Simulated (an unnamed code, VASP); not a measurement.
# Cross-check of Ni (Ni wire along [111], 19 atoms a period) between VASP and the unnamed code, part 2 of 2

One calculation is typed for both programs; each brings its own data sets. How far apart do they land? The cell is taken from a series of runs on this material, whose earlier steps may have relaxed, scaled, displaced or heated it; both programs get it as it stands.

VASP 6.6.1 and the unnamed code.

So far: Set-up; the unnamed code: single point, PBE.

## Step 3: VASP: single point, PBE

Level of this step: PBE, spin-polarised from a ferromagnetic start; plane waves and PAW (Ni) (VASP).

The same cell, functional, mesh and smearing now go to VASP, with its own data sets.

Lines of VASP's logs that name or quote its potential files are left out.

INCAR

```
SYSTEM = Ni
PREC = Accurate
ENCUT = 520
EDIFF = 1E-06
NELM = 200
ISMEAR = -1
SIGMA = 0.05
LREAL = .FALSE.
ALGO = Normal
GGA = PE
NBANDS = 136
ISPIN = 2
MAGMOM = 0.82 0.82 0.9 0.82 0.82 0.73 0.73 0.82 0.73 0.82 0.82 0.73 0.73 0.82 0.73 0.82 0.82 0.82 0.82
LASPH = .TRUE.
LMAXMIX = 4
LORBIT = 11
LWAVE = .FALSE.
LCHARG = .FALSE.
ISIF = 2
GGA_COMPAT = .FALSE.
KPAR = 4
```

POSCAR

```
Ni
1.0
   11.7780000000      0.0000000000      0.0000000000
    0.0000000000     12.5480000000      0.0000000000
    0.0000000000      0.0000000000      5.8877767480
Ni
19
Direct
    0.2940100230      0.5000000000      0.0000000000
    0.3970401960      0.6673269340      0.0001314970
    0.5000000000      0.5000000000      0.0000000000
    0.6029598040      0.6673269340      0.0001314970
    0.2981109780      0.6092898380      0.3276823360
    0.3910903350      0.4410010540      0.3361349390
    0.5000000000      0.6179891460      0.3363236910
    0.5000000000      0.2812725680      0.3274880020
    0.6089096650      0.4410010540      0.3361349390
    0.7018890220      0.6092898380      0.3276823360
    0.2981109780      0.3907101620      0.6723176640
    0.3910903350      0.5589989460      0.6638650610
    0.5000000000      0.3820108540      0.6636763090
    0.5000000000      0.7187274320      0.6725119980
    0.6089096650      0.5589989460      0.6638650610
    0.7018890220      0.3907101620      0.6723176640
    0.3970401960      0.3326730660      0.9998685030
    0.6029598040      0.3326730660      0.9998685030
    0.7059899770      0.5000000000      0.0000000000
```

KPOINTS

```
Automatic mesh
0
Gamma
1 1 14
0 0 0
```

The projector-augmented-wave data sets are Ni (PBE family, release 64).

Started as:

```console
$ mpirun -np 4 vasp_std
```

Numbers of over 12 decimals in the logs are rounded to 6 here.

Log:

```text
[banner, memory and clock lines left out]
running    4 mpi-ranks, on    1 nodes
 distrk:  each k-point on    1 cores,    4 groups
 distr:  one band on    1 cores,    1 groups

 POSCAR found type information on POSCAR Ni
 POSCAR found :  1 types and      19 ions
|                                                                             |
|               ----> ADVICE to this user running VASP <----                  |
|                                                                             |
|     You have a (more or less) 'large supercell' and for larger cells it     |
|     might be more efficient to use real-space projection operators.         |
|     Therefore, try LREAL= Auto in the INCAR file.                           |
|     Mind: For very accurate calculation, you might also keep the            |
|     reciprocal projection scheme (i.e. LREAL=.FALSE.).                      |
|                                                                             |

 LDA part: xc-table for (Slater+PW92), standard interpolation
 POSCAR, INCAR and KPOINTS ok, starting setup
 FFT: planning ... GRIDC
 FFT: planning ... GRID_SOFT
 FFT: planning ... GRID
 WAVECAR not read
 entering main loop
       N       E                     dE             d eps       ncg     rms          rms(c)
DAV:   1     0.128796529525E+04    0.12880E+04   -0.77459E+04  4352   0.133E+03
DAV:   2    -0.454532138570E+01   -0.12925E+04   -0.12177E+04  4352   0.304E+02
DAV:   3    -0.978046969543E+02   -0.93259E+02   -0.85323E+02  4704   0.116E+02
DAV:   4    -0.100052548465E+03   -0.22479E+01   -0.22323E+01  4736   0.201E+01
DAV:   5    -0.100101488479E+03   -0.48940E-01   -0.48938E-01  6360   0.188E+00    0.370E+01
DAV:   6    -0.106875740199E+03   -0.67743E+01   -0.11655E+02  4864   0.111E+02    0.682E+01
DAV:   7    -0.989574334297E+02    0.79183E+01   -0.14186E+02  4696   0.113E+02    0.418E+01
DAV:   8    -0.941029301036E+02    0.48545E+01   -0.34372E+01  4912   0.673E+01    0.378E+01
DAV:   9    -0.893906203754E+02    0.47123E+01   -0.17763E+01  4992   0.689E+01    0.388E+01
DAV:  10    -0.853249216715E+02    0.40657E+01   -0.10953E+01  5360   0.474E+01    0.204E+01
DAV:  11    -0.860979814964E+02   -0.77306E+00   -0.11450E+01  5048   0.330E+01    0.202E+01
DAV:  12    -0.854760822638E+02    0.62190E+00   -0.31109E+00  4488   0.203E+01    0.103E+01
DAV:  13    -0.853011082707E+02    0.17497E+00   -0.81658E-01  4768   0.995E+00    0.744E+00
DAV:  14    -0.852527754697E+02    0.48333E-01   -0.46271E-01  4616   0.861E+00    0.582E+00
[...]
DAV:  30    -0.852635522020E+02   -0.12236E-03   -0.18252E-05  6128   0.439E-02    0.145E-02
DAV:  31    -0.852636632745E+02   -0.11107E-03   -0.12253E-05  5616   0.255E-02    0.321E-02
DAV:  32    -0.852637295249E+02   -0.66250E-04   -0.93796E-06  4536   0.285E-02    0.134E-02
DAV:  33    -0.852637472830E+02   -0.17758E-04   -0.20318E-06  3472   0.101E-02    0.818E-03
DAV:  34    -0.852637572684E+02   -0.99854E-05   -0.13616E-06  3336   0.550E-03    0.713E-03
DAV:  35    -0.852637593358E+02   -0.20675E-05   -0.50634E-07  3024   0.576E-03    0.344E-03
DAV:  36    -0.852637603657E+02   -0.10298E-05   -0.32034E-07  2992   0.315E-03    0.141E-03
DAV:  37    -0.852637609873E+02   -0.62166E-06   -0.13503E-07  2888   0.169E-03
   1 F= -.85263761E+02 E0= -.85111159E+02  d E =-.305204E+00  mag=    14.7845
```

OUTCAR, selected parts (step 3):

```text
ion  position               nearest neighbor table
   1  0.294  0.500  0.000-   5 2.37  11 2.37   6 2.40  12 2.40   2 2.43  17 2.43   3 2.43
   2  0.397  0.667  0.000-   5 2.37  14 2.37   7 2.40  12 2.40   3 2.42   1 2.43   4 2.43
   3  0.500  0.500  0.000-   2 2.42   4 2.42  17 2.42  18 2.42   1 2.43  19 2.43  15 2.47   6 2.47
                             9 2.47  12 2.47   7 2.47  13 2.47
   4  0.603  0.667  0.000-  10 2.37  14 2.37   7 2.40  15 2.40   3 2.42  19 2.43   2 2.43
   5  0.298  0.609  0.328-  12 2.35   1 2.37   2 2.37   6 2.38   7 2.38
   6  0.391  0.441  0.336-  11 2.35   5 2.38   8 2.38   1 2.40  17 2.40  13 2.43  12 2.43   3 2.47
                             7 2.56   9 2.57
   7  0.500  0.618  0.336-  14 2.35  10 2.38   5 2.38   4 2.40   2 2.40  12 2.43  15 2.43   3 2.47
                             6 2.56   9 2.56
   8  0.500  0.281  0.327-  13 2.35  17 2.37  18 2.37   9 2.38   6 2.38
   9  0.609  0.441  0.336-  16 2.35  10 2.38   8 2.38  19 2.40  18 2.40  13 2.43  15 2.43   3 2.47
                             7 2.56   6 2.57
  10  0.702  0.609  0.328-  15 2.35  19 2.37   4 2.37   9 2.38   7 2.38
  11  0.298  0.391  0.672-   6 2.35   1 2.37  17 2.37  12 2.38  13 2.38
  12  0.391  0.559  0.664-   5 2.35  11 2.38  14 2.38   1 2.40   2 2.40   7 2.43   6 2.43   3 2.47
                            13 2.56  15 2.57
  13  0.500  0.382  0.664-   8 2.35  11 2.38  16 2.38  17 2.40  18 2.40   6 2.43   9 2.43   3 2.47
                            15 2.56  12 2.56
  14  0.500  0.719  0.673-   7 2.35   4 2.37   2 2.37  12 2.38  15 2.38
  15  0.609  0.559  0.664-  10 2.35  16 2.38  14 2.38  19 2.40   4 2.40   7 2.43   9 2.43   3 2.47
                            13 2.56  12 2.57
  16  0.702  0.391  0.672-   9 2.35  19 2.37  18 2.37  15 2.38  13 2.38
  17  0.397  0.333  1.000-  11 2.37   8 2.37  13 2.40   6 2.40   3 2.42   1 2.43  18 2.43
  18  0.603  0.333  1.000-  16 2.37   8 2.37  13 2.40   9 2.40   3 2.42  19 2.43  17 2.43
  19  0.706  0.500  0.000-  10 2.37  16 2.37  15 2.40   9 2.40   4 2.43  18 2.43   3 2.43

  LATTYP: Found a simple orthorhombic cell.
 ALAT       =     5.8877767480
 B/A-ratio  =     2.0004155225
 C/A-ratio  =     2.1311949378

 Subroutine GETGRP returns: Found  4 space group operations
 (whereof  4 operations were pure point group operations)

The static configuration has the point symmetry C_2h.

 Found      8 irreducible k-points:

   k-points           NKPTS =      8   k-points in BZ     NKDIM =      8   number of bands    NBANDS=    136

   dimension x,y,z NGX =    90 NGY =   96 NGZ =   48
   dimension x,y,z NGXF=   180 NGYF=  192 NGZF=   96

   ENCUT  =  520.0 eV  38.22 Ry    6.18 a.u.  21.90 23.33 10.95*2*pi/ulx,y,z

   NELECT =     190.0000    total number of electrons

 k-points in reciprocal lattice and weights: Automatic mesh
   0.00000000  0.00000000  0.00000000       0.071
   0.00000000  0.00000000  0.07142857       0.143
   0.00000000  0.00000000  0.14285714       0.143
   0.00000000  0.00000000  0.21428571       0.143
   0.00000000  0.00000000  0.28571429       0.143
   0.00000000  0.00000000  0.35714286       0.143
   0.00000000  0.00000000  0.42857143       0.143
   0.00000000  0.00000000  0.50000000       0.071

 average (electrostatic) potential at core
       1 -92.1670       2 -92.1667       3 -92.6250       4 -92.1667       5 -92.0338
       6 -92.3296       7 -92.3298       8 -92.0337       9 -92.3296      10 -92.0338
      11 -92.0338      12 -92.3296      13 -92.3298      14 -92.0337      15 -92.3296
      16 -92.0338      17 -92.1667      18 -92.1667      19 -92.1670

 E-fermi :  -1.0046

 spin component 1
 k-point     1 :       0.0000    0.0000    0.0000
  band No.  band energies     occupation
    ...
     99      -1.5475      0.99998
    100      -1.5305      0.99997
    101      -1.3651      0.99926
    102      -1.3508      0.99902
    103      -1.0798      0.81836
    104       0.2366      0.00000
    105       0.2368      0.00000
    106       0.2856      0.00000
    107       0.4274      0.00000
    108       0.4332      0.00000
    ...

 k-point     2 :       0.0000    0.0000    0.0714
  band No.  band energies     occupation
    ...
     98      -1.6413      1.00000
     99      -1.5604      0.99999
    100      -1.5425      0.99998
    101      -1.5260      0.99997
    102      -1.1503      0.94861
    103      -0.9767      0.36397
    104      -0.1671      0.00000
    105      -0.1646      0.00000
    106       0.3035      0.00000
    107       0.7044      0.00000
    ...

 k-point     3 :       0.0000    0.0000    0.1429
  band No.  band energies     occupation
    ...
     98      -1.6523      1.00000
     99      -1.6462      1.00000
    100      -1.5285      0.99997
    101      -1.5131      0.99996
    102      -1.0877      0.84046
    103      -0.6345      0.00061
    104      -0.5888      0.00024
    105      -0.5853      0.00023
    106       0.3647      0.00000
    107       0.7568      0.00000
    ...

 k-point     4 :       0.0000    0.0000    0.2143
  band No.  band energies     occupation
    ...
     98      -1.6296      1.00000
     99      -1.6024      0.99999
    100      -1.5102      0.99996
    101      -1.4972      0.99995
    102      -1.0219      0.58558
    103      -0.9329      0.19264
    104      -0.9276      0.17674
    105      -0.2697      0.00000
    106       0.4986      0.00000
    107       0.6848      0.00000
    ...

 k-point     5 :       0.0000    0.0000    0.2857
  band No.  band energies     occupation
    ...
     99      -1.5578      0.99998
    100      -1.5100      0.99996
    101      -1.5028      0.99995
    102      -1.1589      0.95630
    103      -1.1477      0.94594
    104      -0.9197      0.15486
    105      -0.0157      0.00000
    106       0.2257      0.00000
    107       0.2428      0.00000
    108       0.6947      0.00000
    ...

 k-point     6 :       0.0000    0.0000    0.3571
  band No.  band energies     occupation
    ...
     99      -1.5577      0.99998
    100      -1.5570      0.99998
    101      -1.5231      0.99997
    102      -1.1956      0.97857
    103      -1.1782      0.96992
    104      -0.7683      0.00879
    105      -0.1879      0.00000
    106      -0.1708      0.00000
    107       0.0651      0.00000
    108       0.5853      0.00000
    ...

  Total       -0.0927474     -0.1344407      0.2158781      0.0000000     -0.0051502      0.0000000
  in kB       -0.1707714     -0.2475392      0.3974859      0.0000000     -0.0094829      0.0000000
  external PRESSURE =      -0.0069416 kB  Pullay stress =       0.0000000 kB

  energy-cutoff  :      520.00
  volume of cell :      870.16
      direct lattice vectors                 reciprocal lattice vectors
    11.778000000  0.000000000  0.000000000     0.084904058  0.000000000  0.000000000
     0.000000000 12.548000000  0.000000000     0.000000000  0.079693975  0.000000000
     0.000000000  0.000000000  5.887776748     0.000000000  0.000000000  0.169843396

 POSITION                                       TOTAL-FORCE (eV/Angst)
 -----------------------------------------------------------------------------------
      3.46285      6.27400      0.00000        -0.007848      0.000000      0.000000
      4.67634      8.37362      0.00077        -0.003805      0.007185      0.000356
      5.88900      6.27400      0.00000         0.000000      0.000000      0.000000
      7.10166      8.37362      0.00077         0.003805      0.007185      0.000356
      3.51115      7.64537      1.92932         0.007646     -0.004401      0.006537
      4.60626      5.53368      1.97909         0.004145      0.002250      0.000924
      5.88900      7.75453      1.98020         0.000000     -0.004255      0.001407
      5.88900      3.52941      1.92818         0.000000      0.007937      0.006863
      7.17174      5.53368      1.97909        -0.004145      0.002250      0.000924
      8.26685      7.64537      1.92932        -0.007646     -0.004401      0.006537
      3.51115      4.90263      3.95846         0.007646      0.004401     -0.006537
      4.60626      7.01432      3.90869         0.004145     -0.002250     -0.000924
      5.88900      4.79347      3.90758         0.000000      0.004255     -0.001407
      5.88900      9.01859      3.95960        -0.000000     -0.007937     -0.006863
      7.17174      7.01432      3.90869        -0.004145     -0.002250     -0.000924
      8.26685      4.90263      3.95846        -0.007646      0.004401     -0.006537
      4.67634      4.17438      5.88700        -0.003805     -0.007185     -0.000356
      7.10166      4.17438      5.88700         0.003805     -0.007185     -0.000356
      8.31515      6.27400      0.00000         0.007848     -0.000000      0.000000
 -----------------------------------------------------------------------------------
    total drift:                                0.000000      0.000000      0.000000

  FREE ENERGIE OF THE ION-ELECTRON SYSTEM (eV)
  ---------------------------------------------------
  free  energy   TOTEN  =       -85.2637609873 eV

  energy  without entropy=      -84.9585568367  energy(sigma->0) =      -85.11115891

 total charge
# of ion       s       p       d       tot
------------------------------------------
    1        0.503   0.357   8.337   9.196
    2        0.503   0.357   8.337   9.197
    3        0.505   0.524   8.330   9.358
    4        0.503   0.357   8.337   9.197
    5        0.500   0.257   8.366   9.122
    6        0.513   0.478   8.327   9.319
    7        0.513   0.478   8.327   9.318
    8        0.500   0.256   8.366   9.122
    9        0.513   0.478   8.327   9.319
   10        0.500   0.257   8.366   9.122
   11        0.500   0.257   8.366   9.122
   12        0.513   0.478   8.327   9.319
   13        0.513   0.478   8.327   9.318
   14        0.500   0.256   8.366   9.122
   15        0.513   0.478   8.327   9.319
   16        0.500   0.257   8.366   9.122
   17        0.503   0.357   8.337   9.197
   18        0.503   0.357   8.337   9.197
   19        0.503   0.357   8.337   9.196
--------------------------------------------------
tot          9.600   7.072 158.512 175.184

 magnetization (x)
# of ion       s       p       d       tot
------------------------------------------
    1        0.006  -0.014   0.794   0.787
    2        0.006  -0.014   0.795   0.787
    3       -0.008  -0.029   0.880   0.843
    4        0.006  -0.014   0.795   0.787
    5        0.003   0.001   0.791   0.794
    6       -0.007  -0.025   0.714   0.683
    7       -0.007  -0.025   0.714   0.683
    8        0.002   0.001   0.790   0.793
    9       -0.007  -0.025   0.714   0.683
   10        0.003   0.001   0.791   0.794
   11        0.003   0.001   0.791   0.794
   12       -0.007  -0.025   0.714   0.683
   13       -0.007  -0.025   0.714   0.683
   14        0.002   0.001   0.790   0.793
   15       -0.007  -0.025   0.714   0.683
   16        0.003   0.001   0.791   0.794
   17        0.006  -0.014   0.795   0.787
   18        0.006  -0.014   0.795   0.787
   19        0.006  -0.014   0.794   0.787
--------------------------------------------------
tot          0.005  -0.258  14.674  14.421

[... 6 further parts left out ...]
```

## Step 4: Comparison

Known differences besides the potentials themselves: VASP starts from the moments at which the unnamed code ended; the data sets hold 342 valence electrons in the unnamed code (on its PAW soft_1 files) and 190 in VASP; the cutoff is 420 eV in the unnamed code and 520 eV in VASP; site moments are counted in spheres of each program's own size. Total energies have different zeros and are not compared.

Both answers:

```tsv
quantity	unnamed code	VASP	difference
total moment (μB)	15.12	14.78	+0.34
moment on Ni3 (μB)	0.90	0.84	+0.06
moment on Ni5 (μB)	0.82	0.79	+0.03
moment on Ni11 (μB)	0.82	0.79	+0.03
moment on Ni10 (μB)	0.82	0.79	+0.03
moment on Ni16 (μB)	0.82	0.79	+0.03
moment on Ni14 (μB)	0.82	0.79	+0.03
moment on Ni8 (μB)	0.82	0.79	+0.03
moment on Ni1 (μB)	0.82	0.79	+0.03
```

## Step 5: Outcome

- difference in total moment (single point, PBE): 0.34 μB

The difference in total moment is 0.34 μB (single point, PBE). The data sets hold unlike numbers of valence electrons (342 in the unnamed code and 190 in VASP), so part of the differences may come from the potentials. How closely two codes agree says nothing of how well the functional describes the real material.

[Lines on the potential files, build, host, timing and source positions are cut from VASP's logs without a mark.]

[Logs are printed without paths, hosts, clocks, repeated set-up lines and the standing remarks that a program may print on its own settings, such as how far it seeks lower states.]

[Hosts, paths, dates, database ids (printed as entryN), source tags and the programs' standing remarks are cut or masked in the printed files.]

[VASP runs that did not converge can be left out without a line of their own.]
